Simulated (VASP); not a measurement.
Computed with PBEsol GGA, VASP's PBE PAW potentials (set 64) (plane waves; VASP 6.6.1).

Input for VASP

### KPOINTS
```
k-points along high-symmetry lines
15
Line-mode
Reciprocal
  0.000000   0.000000   0.000000 ! GAMMA
  0.500000   0.000000   0.500000 ! X

  0.500000   0.000000   0.500000 ! X
  0.625000   0.250000   0.625000 ! U

  0.375000   0.375000   0.750000 ! K
  0.000000   0.000000   0.000000 ! GAMMA

  0.000000   0.000000   0.000000 ! GAMMA
  0.500000   0.500000   0.500000 ! L

  0.500000   0.500000   0.500000 ! L
  0.500000   0.250000   0.750000 ! W

  0.500000   0.250000   0.750000 ! W
  0.500000   0.000000   0.500000 ! X
```

### INCAR
```
GGA=PS   # PBEsol
EDIFF=1E-7
LORBIT=11   # lm-projected
LCHARG=F
SYSTEM=Mg2Ge
PREC=Accurate
ICHARG=11
ENCUT=400
LWAVE=F
NELM=100   # most electronic steps
LMAXMIX=4   # l cut-off of mixed one-centre charges
ALGO=Normal
LASPH=T
SIGMA=0.05
ISMEAR=0
LREAL=F   # projection in real space or not
```

### POSCAR
```
Mg2Ge
1.0
  0.0000000000   3.1769308785   3.1769308785
  3.1769308785   0.0000000000   3.1769308785
  3.1769308785   3.1769308785   0.0000000000
Mg Ge
2 1
Cart
  1.5884654392   1.5884654392   1.5884654392
  4.7653963177   4.7653963177   4.7653963177
  3.1769308785   0.0000000000   3.1769308785
```

POTCAR, in this order: Mg Ge_d (PBE.64 set). Program: vasp_std. Read from the step before: CHGCAR.

**Question.** What will the output report for the number of irreducible k-points (NKPTS), number of bands (NBANDS), largest plane-wave count, number of space-group operations, FFT grid (NGX, NGY, NGZ)?

**Answer.** 
- number of irreducible k-points (NKPTS) = 90
- number of bands (NBANDS) = 13
- largest plane-wave count = 1211
- number of space-group operations = 48
- FFT grid (NGX, NGY, NGZ) = 30 × 30 × 30

The compound is Mg2Ge in the antifluorite structure. It was relaxed first.
